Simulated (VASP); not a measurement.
Here is the system:

```yaml
crystal:
  lattice:
    - [0.00000, 4.20418, 4.20418]
    - [4.20418, 0.00000, 4.20418]
    - [4.20418, 4.20418, 0.00000]
  atoms:
    - { symbol: K, position: [0.50000, 0.50000, 0.50000] }
    - { symbol: K, position: [0.75000, 0.75000, 0.75000] }
    - { symbol: K, position: [0.25000, 0.25000, 0.25000] }
    - { symbol: Sb, position: [0.00000, 0.00000, 0.00000] }
```

Calculation: PBEsol GGA, VASP's PBE PAW potentials (set 64) (plane waves; VASP). Numerical set-up: 400 eV cut-off, 5×5×5 Γ-centred mesh, tetrahedra with Blöchl corrections, potentials K_sv Sb.

Unless said otherwise, spin-orbit coupling is left out, though it shifts the bands of the heavy elements here.

Q: Tabulate the total density of states (states/eV per cell) against energy (eV; zero at the valence-band maximum or, without a gap, the Fermi level).

A: 
(E (eV), DOS (states/eV)): (-9.97, 0.00); (-9.77, 0.00); (-9.57, 0.00); (-9.47, 0.00); (-9.26, 0.00); (-9.06, 0.00); (-8.86, 0.00); (-8.75, 0.00); (-8.55, 0.00); (-8.35, 0.00); (-8.15, 0.00); (-8.04, 0.00); (-7.84, 0.00); (-7.64, 0.00); (-7.43, 0.00); (-7.23, 0.42); (-7.13, 3.43); (-6.93, 2.50); (-6.72, 0.00); (-6.52, 0.00); (-6.42, 0.00); (-6.22, 0.00); (-6.01, 0.00); (-5.81, 0.00); (-5.61, 0.00); (-5.51, 0.00); (-5.30, 0.00); (-5.10, 0.00); (-4.90, 0.00); (-4.80, 0.00); (-4.59, 0.00); (-4.39, 0.00); (-4.19, 0.00); (-4.08, 0.00); (-3.88, 0.00); (-3.68, 0.00); (-3.48, 0.00); (-3.27, 0.00); (-3.17, 0.00); (-2.97, 0.00); (-2.76, 0.00); (-2.56, 0.00); (-2.46, 0.00); (-2.26, 0.00); (-2.05, 0.00); (-1.85, 0.00); (-1.65, 0.00); (-1.55, 0.00); (-1.34, 0.00); (-1.14, 1.57); (-0.94, 7.22); (-0.84, 1.42); (-0.63, 0.20); (-0.43, 6.33); (-0.23, 4.97); (-0.13, 15.6); (0.08, 0.07); (0.28, 0.00); (0.48, 0.00); (0.69, 0.00); (0.79, 0.00); (0.99, 0.01); (1.19, 0.03); (1.40, 0.06); (1.50, 0.08); (1.70, 0.20); (1.91, 1.29); (2.11, 2.70); (2.31, 3.19); (2.41, 4.09); (2.62, 0.60); (2.82, 1.40); (3.02, 8.76); (3.12, 4.34); (3.33, 2.66); (3.53, 6.00); (3.73, 3.52); (3.83, 3.52); (4.04, 3.16); (4.24, 1.53)
Within 2 eV below the valence-band maximum the largest weight inside VASP's projection spheres is Sb p.

The structure comes from a computed database's K3Sb entry (Fm-3m); how it stands against other phases isn't given here. It was relaxed first.
